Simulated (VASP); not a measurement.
Consider the following.

```
CELL_PARAMETERS angstrom
      4.48681     0.00000     0.00000
      0.00000     4.48681     0.00000
      0.00000     0.00000     4.48681
ATOMIC_POSITIONS crystal
  Cs 0.00000 0.00000 0.00000
  Cd 0.50000 0.50000 0.50000
  F  0.00000 0.50000 0.50000
  F  0.50000 0.00000 0.50000
  F  0.50000 0.50000 0.00000
```

Computed with PBEsol GGA, VASP's PBE PAW potentials (set 64) (plane waves; VASP 6.6.1). Settings: 400 eV cut-off, 5×5×5 Γ-centred mesh, Gaussian smearing of 0.010 eV, potentials Cs_sv Cd F.

At this cut-off the stress carries a Pulay error, which pulls relaxed volumes low.

### Question
Give the stress tensor in GPa (positive for a compressed cell).

### Answer

```
-6.91   0.00   0.00
 0.00  -6.91   0.00
 0.00   0.00  -6.91
```
The pressure is its mean diagonal, -6.91 GPa.

The structure comes from a computed database's CsCdF3 entry (Pm-3m); how it stands against other phases isn't given here. The cell was not relaxed at this level.
